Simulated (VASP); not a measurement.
Calculation: PBEsol GGA, VASP's PBE PAW potentials (set 64) (plane waves; VASP). For the alloy's cell: Run with 400 eV cut-off, 5×5×5 Γ-centred mesh, tetrahedra with Blöchl corrections, potentials Zn Se S.

```
end member          E (eV/atom)  V (Å³/atom)  gap (eV)
------------------  -----------  -----------  --------
ZnS (zinc blende)       -3.7936        19.20      2.09
ZnSe (zinc blende)      -3.3859        22.36      1.24
```

An ordered cell with a fraction 0.75 of the second end member relaxes to

Space group P-43m (No. 215); a = 5.567 Å, b = 5.567 Å, c = 5.567 Å, α = 90.00°, β = 90.00°, γ = 90.00°

```csv
atom,site,symmetry,x,y,z
Zn,4e,.3m,0.2570,0.2570,0.2570
Se,3d,-42.m,0.0000,0.0000,0.5000
S,1b,-43m,0.5000,0.5000,0.5000
```

Question: Estimate the mixing energy, the deviation from a linear volume and the gap.

Answer: Its energy is -3.4807 eV/atom, so the mixing energy is 7 meV/atom. The volume of 21.56 Å³/atom lies -0.0 % from the linear mean. The gap is 1.39 eV against a linear mean of 1.45 eV, a bowing parameter of 0.3 eV for this ordering.
